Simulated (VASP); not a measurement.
OSZICAR of a VASP run on NiSe (space group R3m):

**OSZICAR**
```
       N       E                     dE             d eps       ncg     rms          rms(c)
DAV:   1     0.276036656605E+03    0.27604E+03   -0.15216E+04  1064   0.126E+03
DAV:   2    -0.859431301741E+01   -0.28463E+03   -0.27736E+03  1076   0.326E+02
DAV:   3    -0.360802389963E+02   -0.27486E+02   -0.26207E+02  1272   0.111E+02
DAV:   4    -0.371978672772E+02   -0.11176E+01   -0.11060E+01  1152   0.229E+01
DAV:   5    -0.372330545596E+02   -0.35187E-01   -0.35165E-01  1304   0.386E+00    0.184E+01
DAV:   6    -0.404111862983E+02   -0.31781E+01   -0.59118E+01  1288   0.116E+02    0.236E+01
DAV:   7    -0.342271580676E+02    0.61840E+01   -0.19155E+01  1140   0.853E+01    0.498E+00
DAV:   8    -0.345118862609E+02   -0.28473E+00   -0.41733E+00  1336   0.119E+01    0.310E+00
DAV:   9    -0.344128349378E+02    0.99051E-01   -0.24763E-01  1304   0.761E+00    0.952E-01
DAV:  10    -0.344054546899E+02    0.73802E-02   -0.37565E-02  1568   0.122E+00    0.461E-01
DAV:  11    -0.344033183820E+02    0.21363E-02   -0.56594E-03  1640   0.706E-01    0.814E-02
DAV:  12    -0.344033393340E+02   -0.20952E-04   -0.73480E-04  1412   0.273E-01    0.296E-02
DAV:  13    -0.344033392936E+02    0.40397E-07   -0.67352E-05  1100   0.948E-02    0.161E-02
DAV:  14    -0.344033380978E+02    0.11958E-05   -0.11611E-05  1188   0.203E-02    0.618E-03
DAV:  15    -0.344033377427E+02    0.35508E-06   -0.21788E-06   712   0.198E-02
   1 F= -.34403338E+02 E0= -.34299811E+02  d E =-.207053E+00
```

Which electronic solver shows in the log?

It is blocked Davidson (ALGO = Normal, or the opening steps of other solvers). The INCAR had ALGO = Normal.

How was spin treated?

Without spin polarisation: there is no mag entry.

Can the final energy be trusted as converged?

Self-consistency was reached. It stopped with EDIFF = 1E-6, NELM = 100 (LDA (Ceperley-Alder, Perdew-Zunger), plane waves, VASP's LDA PAW potentials (set 64)).

The structure comes from a computed database's NiSe entry (R3m); how it stands against other phases isn't given here. The cell was not relaxed at this level. The k-mesh is coarse (spacing up to 0.41 per Å, 2π included), so the numbers may not be converged in it. The run is not spin-polarised, so no magnetic state was tried.
